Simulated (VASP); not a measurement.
Method: vdW-DF-cx, VASP's PBE PAW potentials (set 64) (plane waves; VASP).

The input files of a VASP run:

### POSCAR
```
HgTe
6.6736030
  0.0000000000   0.5000000101   0.5000000101
  0.5000000101   0.0000000000   0.5000000101
  0.5000000101   0.5000000101   0.0000000000
Hg Te
1 1
Direct
  0.0000000000   0.0000000000   0.0000000000
  0.2500000000   0.2500000000   0.2500000000
```

INCAR:
```
SYSTEM = HgTe
PREC = Accurate
ENCUT = 520
EDIFF = 1E-7
NELM = 100
ALGO = Normal
LREAL = .FALSE.
LASPH = .TRUE.
ISMEAR = 1
SIGMA = 0.1
GGA = CX
LUSE_VDW = .TRUE.
AGGAC = 0.0
LMAXMIX = 6
LWAVE = .FALSE.
LCHARG = .FALSE.
ISIF = 2
```

KPOINTS:
```
Automatic mesh
0
Gamma
10 10 10
0 0 0
```

POTCAR, in this order: Hg Te (PBE.64 set). Program: vasp_std.

The resulting files:

File OSZICAR:
```
       N       E                     dE             d eps       ncg     rms          rms(c)
DAV:   1     0.112786048916E+03    0.11279E+03   -0.79782E+03  1222   0.118E+03
DAV:   2     0.560209746089E+01   -0.10718E+03   -0.10166E+03  1312   0.261E+02
DAV:   3     0.764635106083E+00   -0.48375E+01   -0.48187E+01  1507   0.580E+01
DAV:   4     0.715352808770E+00   -0.49282E-01   -0.49258E-01  1664   0.536E+00
DAV:   5     0.715136337690E+00   -0.21647E-03   -0.21647E-03  1497   0.320E-01    0.636E+00
DAV:   6     0.916303103855E+00    0.20117E+00   -0.50591E-01  1402   0.996E+00    0.524E+00
DAV:   7     0.921730118697E+00    0.54270E-02   -0.94460E-02  1377   0.235E+00    0.206E+00
DAV:   8     0.922522654339E+00    0.79254E-03   -0.84480E-03  1247   0.122E+00    0.544E-01
DAV:   9     0.922551534001E+00    0.28880E-04   -0.85538E-04  1467   0.338E-01    0.880E-02
DAV:  10     0.922519184415E+00   -0.32350E-04   -0.95792E-05  1310   0.102E-01    0.477E-02
DAV:  11     0.922504468586E+00   -0.14716E-04   -0.26951E-05  1282   0.408E-02    0.183E-02
DAV:  12     0.922504808308E+00    0.33972E-06   -0.33149E-06  1447   0.140E-02    0.940E-03
DAV:  13     0.922504737084E+00   -0.71224E-07   -0.30418E-07  1292   0.493E-03
   1 F= 0.92250474E+00 E0= 0.92243889E+00  d E =0.197540E-03
```

OUTCAR:
```
------------------------ aborting loop because EDIFF is reached ----------------------------------------
  FORCE on cell =-STRESS in cart. coord.  units (eV):
  Direction    XX          YY          ZZ          XY          YZ          ZX
  --------------------------------------------------------------------------------------
  Total       -0.9492012     -0.9492012     -0.9492012      0.0000000      0.0000000     -0.0000000
  in kB      -20.4666961    -20.4666961    -20.4666961      0.0000000      0.0000000     -0.0000000
  external PRESSURE =     -20.4666961 kB  Pullay stress =       0.0000000 kB
  volume of cell :       74.31
      direct lattice vectors                 reciprocal lattice vectors
     0.000000000  3.336801567  3.336801567    -0.149844092  0.149844092  0.149844092
     3.336801567  0.000000000  3.336801567     0.149844092 -0.149844092  0.149844092
     3.336801567  3.336801567  0.000000000     0.149844092  0.149844092 -0.149844092
 POSITION                                       TOTAL-FORCE (eV/Angst)
 -----------------------------------------------------------------------------------
      0.00000      0.00000      0.00000        -0.000000     -0.000000     -0.000000
      1.66840      1.66840      1.66840         0.000000      0.000000      0.000000
 -----------------------------------------------------------------------------------
    total drift:                                0.000000      0.000000      0.000000
  FREE ENERGIE OF THE ION-ELECTRON SYSTEM (eV)
  ---------------------------------------------------
  free  energy   TOTEN  =         0.9225047371 eV

  energy  without entropy=        0.9223071968  energy(sigma->0) =        0.92243889
```
(Selected blocks of OUTCAR.)

The compound is HgTe in the zinc blende structure. This cell is one point of a volume scan, at 1.06 of the reference volume.
